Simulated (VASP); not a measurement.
Write the native input for VASP 6.6.1 that does the following.

- Task: single point
- Functional: PBE
- Potentials or basis: VASP PAW PBE potentials, release 64 (Ca_sv, Br, Cl)
- Cutoff: 520 eV
- k mesh: 6 × 6 × 1
- Occupations: gaussian, width 0.02 eV
- Spin: no spin polarisation
- Dipole correction: yes
- Further INCAR settings: ALGO = Normal; EDIFF = 1e-06; NBANDS = 19

The structure of CaBrCl lies in POSCAR:

```
CaBrCl
1.0
    4.2049383649      0.0000000000      0.0000000000
   -2.1024691824      3.6415834454      0.0000000000
    0.0000000000      0.0000000000     29.2668035600
Ca Br Cl
1 1 1
Direct
    0.0000000000      0.0000000000      0.2945032264
    0.3333333333      0.6666666667      0.2396315967
    0.6666666667      0.3333333333      0.3408496941
```

The cell was built by a generator and needn't be a form met in nature.

The input as run:

INCAR

```
SYSTEM = CaBrCl
PREC = Accurate
ENCUT = 520
EDIFF = 1E-6
ISMEAR = 0
SIGMA = 0.02
LREAL = .False.
LASPH = .True.
NELM = 100
ALGO = Normal
ISIF = 2
LWAVE = .False.
LCHARG = .False.
LDIPOL = .True.
IDIPOL = 3
DIPOL = 0.5 0.5 0.292
GGA = PE
NBANDS = 19
```

KPOINTS

```
regular mesh
0
Gamma
  6 6 1
  0 0 0
```

Potentials or basis: VASP PAW PBE potentials, release 64 (Ca_sv, Br, Cl).

Command:

```console
$ cat potpaw_PBE.64/Ca_sv/POTCAR potpaw_PBE.64/Br/POTCAR potpaw_PBE.64/Cl/POTCAR > POTCAR
$ mpirun -np 1 vasp_std > vasp.out
```

It gave:

| Item | Value |
| --- | --- |
| Largest force | 0.016 eV/Å |
| Band gap on the k mesh | 5.21 eV, indirect (least direct gap 5.45 eV) |

Wall time 99 s on 1 thread of Intel(R) Xeon(R) Platinum 8559C (Emerald Rapids) (shared host), peak memory 0.54 GiB.
